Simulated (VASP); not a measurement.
All values below come from SCAN meta-GGA, VASP's PBE PAW potentials (set 64) (plane waves; VASP 6.6.1).

VASP ran on this input.

POSCAR:
```
InAs
1
    0.0000000000     3.0300000000     3.0300000000
    3.0300000000     0.0000000000     3.0300000000
    3.0300000000     3.0300000000     0.0000000000
In As
1 1
Direct
  0.0000000000   0.0000000000   0.0000000000
  0.2500000000   0.2500000000   0.2500000000
```

### INCAR
```
# general
SYSTEM =InAs
PREC   =Accurate
ENCUT  =520
LREAL  =F
LASPH  =T

# electronic loop
EDIFF  =1E-6
NELM   =100
ALGO   =Normal
LMAXMIX=4
LMIXTAU=T

# smearing
ISMEAR =0
SIGMA  =0.05

# functional
METAGGA=SCAN

# ions
IBRION =2
NSW    =60
ISIF   =3
EDIFFG =-0.01

# output
LWAVE  =F
LCHARG =F
```

KPOINTS:
```
Automatic
0
Gamma
7 7 7
0 0 0
```

POTCAR, in this order: In_d As (PBE.64 set). Program: vasp_std.

Output of the run:

File OSZICAR:
```
...
DAV:   3    -0.571841769359E+02   -0.87696E+01   -0.87018E+01   690   0.963E+01
DAV:   4    -0.574192263727E+02   -0.23505E+00   -0.23474E+00   613   0.174E+01
DAV:   5    -0.574282505639E+02   -0.90242E-02   -0.90238E-02   761   0.300E+00    0.407E+00
DAV:   6    -0.541848931367E+02    0.32434E+01   -0.19160E+00   640   0.375E+01    0.242E+00
DAV:   7    -0.540855583311E+02    0.99335E-01   -0.55688E-01   520   0.120E+01    0.170E+00
DAV:   8    -0.540449494117E+02    0.40609E-01   -0.39364E-01   520   0.787E+00    0.174E+00
DAV:   9    -0.540759456452E+02   -0.30996E-01   -0.17752E-02   653   0.108E+00    0.190E+00
DAV:  10    -0.541155770877E+02   -0.39631E-01   -0.11216E-02   589   0.878E-01    0.217E+00
DAV:  11    -0.540609182753E+02    0.54659E-01   -0.20704E-02   525   0.188E+00    0.233E+00
DAV:  12    -0.541691067139E+02   -0.10819E+00   -0.41974E-02   520   0.329E+00    0.208E+00
DAV:  13    -0.541365610000E+02    0.32546E-01   -0.40752E-02   520   0.335E+00    0.180E+00
DAV:  14    -0.541366579221E+02   -0.96922E-04   -0.21086E-02   520   0.195E+00    0.128E+00
DAV:  15    -0.541360731390E+02    0.58478E-03   -0.14953E-02   520   0.184E+00    0.137E+00
DAV:  16    -0.541364752359E+02   -0.40210E-03   -0.13149E-04   675   0.138E-01    0.136E+00
DAV:  17    -0.541356349537E+02    0.84028E-03   -0.40279E-05   535   0.867E-02    0.138E+00
DAV:  18    -0.541489337117E+02   -0.13299E-01   -0.20530E-02   520   0.186E+00    0.105E+00
DAV:  19    -0.541489597655E+02   -0.26054E-04   -0.88369E-04   680   0.241E-01    0.105E+00
DAV:  20    -0.541477249078E+02    0.12349E-02   -0.26579E-04   525   0.240E-01    0.106E+00
DAV:  21    -0.541485060013E+02   -0.78109E-03   -0.19947E-04   618   0.237E-01    0.100E+00
DAV:  22    -0.541486059822E+02   -0.99981E-04   -0.46069E-03   520   0.825E-01    0.512E-01
DAV:  23    -0.541477116213E+02    0.89436E-03   -0.27419E-03   520   0.590E-01    0.270E-01
DAV:  24    -0.541473212260E+02    0.39040E-03   -0.68648E-04   610   0.288E-01    0.179E-01
DAV:  25    -0.541471449189E+02    0.17631E-03   -0.19387E-04   520   0.197E-01    0.166E-01
DAV:  26    -0.541470253644E+02    0.11955E-03   -0.91025E-05   550   0.117E-01    0.177E-01
DAV:  27    -0.541471221842E+02   -0.96820E-04   -0.58065E-05   535   0.100E-01    0.145E-01
DAV:  28    -0.541471531058E+02   -0.30922E-04   -0.54919E-05   520   0.116E-01    0.128E-01
DAV:  29    -0.541472116781E+02   -0.58572E-04   -0.32979E-06   615   0.273E-02    0.108E-01
DAV:  30    -0.541472687893E+02   -0.57111E-04   -0.56396E-05   625   0.110E-01    0.546E-02
DAV:  31    -0.541472820462E+02   -0.13257E-04   -0.28937E-05   525   0.654E-02    0.386E-02
DAV:  32    -0.541473105153E+02   -0.28469E-04   -0.14521E-05   605   0.402E-02    0.206E-02
DAV:  33    -0.541473435254E+02   -0.33010E-04   -0.93155E-06   525   0.449E-02    0.123E-02
DAV:  34    -0.541473567565E+02   -0.13231E-04   -0.17523E-06   522   0.160E-02    0.123E-02
DAV:  35    -0.541473625586E+02   -0.58021E-05   -0.44787E-06   540   0.285E-02    0.862E-03
DAV:  36    -0.541473650784E+02   -0.25198E-05   -0.87098E-07   365   0.137E-02    0.571E-03
DAV:  37    -0.541473642713E+02    0.80713E-06   -0.30349E-07   270   0.619E-03
   1 F= -.54147364E+02 E0= -.54147233E+02  d E =-.541474E+02
       N       E                     dE             d eps       ncg     rms          rms(c)
DAV:   1    -0.542276262368E+02   -0.80261E-01   -0.22360E+00   650   0.341E+01    0.201E+00
DAV:   2    -0.541619867347E+02    0.65640E-01   -0.17031E-01   625   0.100E+01    0.631E-01
DAV:   3    -0.541514624221E+02    0.10524E-01   -0.32479E-02   615   0.439E+00    0.217E-01
DAV:   4    -0.541509425880E+02    0.51983E-03   -0.13363E-02   520   0.155E+00    0.376E-01
DAV:   5    -0.541510104051E+02   -0.67817E-04   -0.11831E-03   550   0.362E-01    0.296E-01
DAV:   6    -0.541499482358E+02    0.10622E-02   -0.18765E-03   520   0.634E-01    0.205E-01
DAV:   7    -0.541507522353E+02   -0.80400E-03   -0.21740E-03   520   0.673E-01    0.766E-02
DAV:   8    -0.541506728714E+02    0.79364E-04   -0.17387E-04   520   0.131E-01    0.152E-02
DAV:   9    -0.541506513934E+02    0.21478E-04   -0.15982E-04   520   0.145E-01    0.319E-02
DAV:  10    -0.541506859309E+02   -0.34537E-04   -0.17952E-04   520   0.180E-01    0.269E-02
DAV:  11    -0.541506040271E+02    0.81904E-04   -0.35990E-05   550   0.630E-02    0.303E-02
DAV:  12    -0.541506238100E+02   -0.19783E-04   -0.58865E-06   540   0.293E-02    0.223E-02
DAV:  13    -0.541506550783E+02   -0.31268E-04   -0.89471E-07   413   0.126E-02    0.764E-03
DAV:  14    -0.541506527441E+02    0.23342E-05   -0.10666E-06   379   0.147E-02    0.100E-02
DAV:  15    -0.541506554761E+02   -0.27320E-05   -0.13449E-07   265   0.476E-03    0.867E-03
DAV:  16    -0.541506620476E+02   -0.65715E-05   -0.92078E-08   265   0.350E-03    0.392E-03
DAV:  17    -0.541506683020E+02   -0.62544E-05   -0.34991E-08   260   0.203E-03    0.360E-04
DAV:  18    -0.541506684912E+02   -0.18924E-06   -0.22430E-08   260   0.171E-03
   2 F= -.54150668E+02 E0= -.54150556E+02  d E =-.330422E-02
       N       E                     dE             d eps       ncg     rms          rms(c)
DAV:   1    -0.541544547455E+02   -0.37864E-02   -0.90721E-02   655   0.662E+00    0.425E-01
DAV:   2    -0.541509921721E+02    0.34626E-02   -0.74402E-03   625   0.217E+00    0.126E-01
DAV:   3    -0.541505407921E+02    0.45138E-03   -0.12131E-03   615   0.861E-01    0.503E-02
DAV:   4    -0.541506376852E+02   -0.96893E-04   -0.65106E-04   520   0.353E-01    0.753E-02
DAV:   5    -0.541508177592E+02   -0.18007E-03   -0.88655E-05   530   0.116E-01    0.480E-02
DAV:   6    -0.541507932595E+02    0.24500E-04   -0.12452E-04   520   0.157E-01    0.379E-02
DAV:   7    -0.541508769073E+02   -0.83648E-04   -0.98964E-05   520   0.140E-01    0.161E-02
DAV:   8    -0.541509178195E+02   -0.40912E-04   -0.64936E-06   530   0.302E-02    0.342E-03
DAV:   9    -0.541509063571E+02    0.11462E-04   -0.12588E-05   520   0.437E-02    0.716E-03
DAV:  10    -0.541509109001E+02   -0.45430E-05   -0.54174E-06   550   0.277E-02    0.282E-03
DAV:  11    -0.541509216985E+02   -0.10798E-04   -0.36025E-07   315   0.600E-03    0.390E-03
DAV:  12    -0.541509185218E+02    0.31767E-05   -0.12570E-07   260   0.417E-03    0.304E-03
DAV:  13    -0.541509151387E+02    0.33831E-05   -0.41468E-08   260   0.263E-03    0.204E-03
DAV:  14    -0.541509131627E+02    0.19761E-05   -0.20762E-08   260   0.224E-03    0.150E-03
DAV:  15    -0.541509130233E+02    0.13933E-06   -0.41723E-09   260   0.807E-04
   3 F= -.54150913E+02 E0= -.54150800E+02  d E =-.354875E-02
       N       E                     dE             d eps       ncg     rms          rms(c)
DAV:   1    -0.541523080981E+02   -0.13949E-02   -0.36206E-02   655   0.420E+00    0.269E-01
DAV:   2    -0.541507905024E+02    0.15176E-02   -0.29602E-03   625   0.137E+00    0.799E-02
DAV:   3    -0.541506030877E+02    0.18741E-03   -0.48642E-04   615   0.546E-01    0.312E-02
DAV:   4    -0.541506652478E+02   -0.62160E-04   -0.25392E-04   520   0.221E-01    0.476E-02
DAV:   5    -0.541507674280E+02   -0.10218E-03   -0.33306E-05   530   0.704E-02    0.308E-02
DAV:   6    -0.541507559327E+02    0.11495E-04   -0.46904E-05   520   0.960E-02    0.242E-02
DAV:   7    -0.541508060884E+02   -0.50156E-04   -0.37577E-05   520   0.866E-02    0.103E-02
DAV:   8    -0.541508310644E+02   -0.24976E-04   -0.25957E-06   520   0.189E-02    0.211E-03
DAV:   9    -0.541508238852E+02    0.71793E-05   -0.50494E-06   520   0.275E-02    0.473E-03
DAV:  10    -0.541508271020E+02   -0.32168E-05   -0.22090E-06   560   0.179E-02    0.182E-03
DAV:  11    -0.541508340912E+02   -0.69892E-05   -0.14979E-07   265   0.389E-03    0.254E-03
DAV:  12    -0.541508319983E+02    0.20929E-05   -0.56471E-08   260   0.281E-03    0.198E-03
DAV:  13    -0.541508298981E+02    0.21001E-05   -0.18282E-08   260   0.180E-03    0.135E-03
DAV:  14    -0.541508285267E+02    0.13714E-05   -0.91847E-09   260   0.142E-03    0.972E-04
DAV:  15    -0.541508284269E+02    0.99737E-07   -0.21014E-09   260   0.559E-04
   4 F= -.54150828E+02 E0= -.54150715E+02  d E =-.346416E-02
```

### OUTCAR
```
------------------------ aborting loop because EDIFF is reached ----------------------------------------
  FORCE on cell =-STRESS in cart. coord.  units (eV):
  Direction    XX          YY          ZZ          XY          YZ          ZX
  --------------------------------------------------------------------------------------
  Total        0.0000843      0.0000843      0.0000843      0.0000000      0.0000000     -0.0000000
  in kB        0.0023901      0.0023901      0.0023901      0.0000000      0.0000000     -0.0000000
  external PRESSURE =       0.0023901 kB  Pullay stress =       0.0000000 kB
  volume of cell :       56.50
      direct lattice vectors                 reciprocal lattice vectors
     0.000000000  3.045608437  3.045608437    -0.164170809  0.164170809  0.164170809
     3.045608437 -0.000000000  3.045608437     0.164170809 -0.164170809  0.164170809
     3.045608437  3.045608437  0.000000000     0.164170809  0.164170809 -0.164170809
  FREE ENERGIE OF THE ION-ELECTRON SYSTEM (eV)
  ---------------------------------------------------
  free  energy   TOTEN  =       -54.1508284269 eV

  energy  without entropy=      -54.1506024094  energy(sigma->0) =      -54.15071542

 reached required accuracy - stopping structural energy minimisation
```
(Selected blocks of OUTCAR.)

### CONTCAR
```
InAs
   1.00000000000000
     0.0000000000000000    3.0456084371965102    3.0456084371965102
     3.0456084371965102   -0.0000000000000000    3.0456084371965102
     3.0456084371965102    3.0456084371965102    0.0000000000000000
  In              As
     1     1
Direct
     0.0000000000000000    0.0000000000000000    0.0000000000000000
     0.2500000000000000    0.2500000000000000    0.2500000000000000
```

**OUTCAR**
```
 val. band max:        4.0463048530   @ k =   0.0000   0.0000   0.0000

 cond. band min:       5.2021705606   @ k =   0.4286   0.0000   0.0000


 Fermi energy:         4.0614232666

 k-point     1 :       0.0000    0.0000    0.0000
  band No.  band energies     occupation
      1     -10.6781      2.00000
      2     -10.6781      2.00000
      3     -10.6780      2.00000
      4     -10.5441      2.00000
      5     -10.5441      2.00000
      6      -8.1354      2.00000
      7       3.9599      1.99593
      8       4.0460      1.33674
      9       4.0461      1.33626
     10       4.0463      1.33107
     11       8.1921      0.00000
     12       8.1923      0.00000
     13       8.1923      0.00000

 k-point     2 :       0.1429    0.0000    0.0000
  band No.  band energies     occupation
      1     -10.7053      2.00000
      2     -10.6706      2.00000
      3     -10.6705      2.00000
      4     -10.5441      2.00000
      5     -10.5441      2.00000
      6      -7.9218      2.00000
      7       1.8889      2.00000
      8       3.8031      2.00000
      9       3.8033      2.00000
     10       5.3570      0.00000
     11       8.4314      0.00000
     12       8.5482      0.00000
     13       8.5484      0.00000

 k-point     3 :       0.2857    0.0000    0.0000
  band No.  band energies     occupation
      1     -10.7612      2.00000
      2     -10.6558      2.00000
      3     -10.6556      2.00000
      4     -10.5419      2.00000
      5     -10.5418      2.00000
      6      -7.3596      2.00000
      7      -0.1735      2.00000
      8       3.3677      2.00000
      9       3.3678      2.00000
     10       5.4045      0.00000
     11       8.9940      0.00000
     12       8.9941      0.00000
     13       9.8952      0.00000

 k-point     4 :       0.4286    0.0000    0.0000
  band No.  band energies     occupation
      1     -10.8021      2.00000
      2     -10.6467      2.00000
      3     -10.6464      2.00000
...
```

Unless said otherwise, spin-orbit coupling is left out, though it shifts the bands of the heavy elements here.

The compound is InAs in the zinc blende structure. This run relaxes it. The printed band edges don't enclose a real gap: at Γ, bands 8 to 10 are degenerate and partly filled, and the single s-like level lies below them. SCAN thus gives a zero-gap state with inverted bands here, whereas real InAs is a semiconductor with a small direct gap. Symmetry was kept, so distortions that lower it aren't found.
